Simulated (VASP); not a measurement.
Wanted: the native input for a VASP 6.6.1 run.

| Quantity | Value |
| --- | --- |
| Task | relaxation of cell and atoms |
| Functional | PBE |
| Potentials or basis | VASP PAW PBE potentials, release 64 (Al, In_d, N) |
| Cutoff | 520 eV |
| k mesh | 5 × 5 × 2 |
| Occupations | gaussian, width 0.15 eV |
| Spin | no spin polarisation |
| Further INCAR settings | PREC = Normal; ALGO = Fast; EDIFF = 0.0001; IBRION = 2; EDIFFG = -0.08; NSW = 24; ISIF = 3 |

The structure of Al3InN4 lies in POSCAR:

```
Al3InN4
1.0
    3.2700101600      0.0000000000      0.0000000000
   -1.6350050800      2.8319118700      0.0000000000
    0.0000000000      0.0000000000     10.4963288900
Al In N
3 1 4
Direct
    0.6666666700      0.3333333300      0.7500000000
    0.3333333300      0.6666666700      0.5100000000
    0.6666666700      0.3333333300      0.2700000000
    0.3333333300      0.6666666700      0.0000000000
    0.6666666700      0.3333333300      0.9350000000
    0.3333333300      0.6666666700      0.6950000000
    0.6666666700      0.3333333300      0.4550000000
    0.3333333300      0.6666666700      0.2050000000
```

The cell was built by a generator and needn't be a form met in nature.

The input as run:

INCAR

```
SYSTEM = Al3InN4
ALGO = Fast
EDIFF = 1E-4
EDIFFG = -0.08
ENCUT = 520
GGA = PE
IBRION = 2
ISIF = 3
ISMEAR = 0
LASPH = .True.
LCHARG = .False.
LREAL = .False.
LWAVE = .False.
NELM = 60
NSW = 24
PREC = Normal
SIGMA = 0.15
```

KPOINTS

```
k-points
0
Gamma
  5 5 2
  0 0 0
```

Potentials or basis: VASP PAW PBE potentials, release 64 (Al, In_d, N).

Command:

```console
$ cat potpaw_PBE.64/Al/POTCAR potpaw_PBE.64/In_d/POTCAR potpaw_PBE.64/N/POTCAR > POTCAR
$ mpirun -np 1 vasp_std > vasp.out
```

Results of the run:

| Item | Value |
| --- | --- |
| Relaxed volume | 11.90 Å³/atom |
| Relaxed cell | a = 3.227 Å, b = 3.227 Å, c = 10.558 Å, α = 90.00°, β = 90.00°, γ = 120.00° |
| Space group after relaxing (to 0.05 Å) | P3m1 (No. 156) |
| Energy gained by relaxing | 57.4 meV/atom |
| Ionic steps | 9 |
| Pressure after relaxing | 0.0 GPa |
| Largest force after relaxing | 0.066 eV/Å |
| Band gap on the k mesh | 1.32 eV, direct |

Caveat: the k mesh is coarse (spacing up to 0.44 Å⁻¹), so the values aren't converged; spin-orbit coupling is left out, which moves the levels of the heavy elements; the relaxation stopped at a loose force limit of 0.08 eV/Å, so its end isn't a converged minimum.

Run time: 64 s on 1 thread of Intel(R) Xeon(R) Platinum 8488C (Sapphire Rapids), with other jobs on the host, peak memory 0.16 GiB.
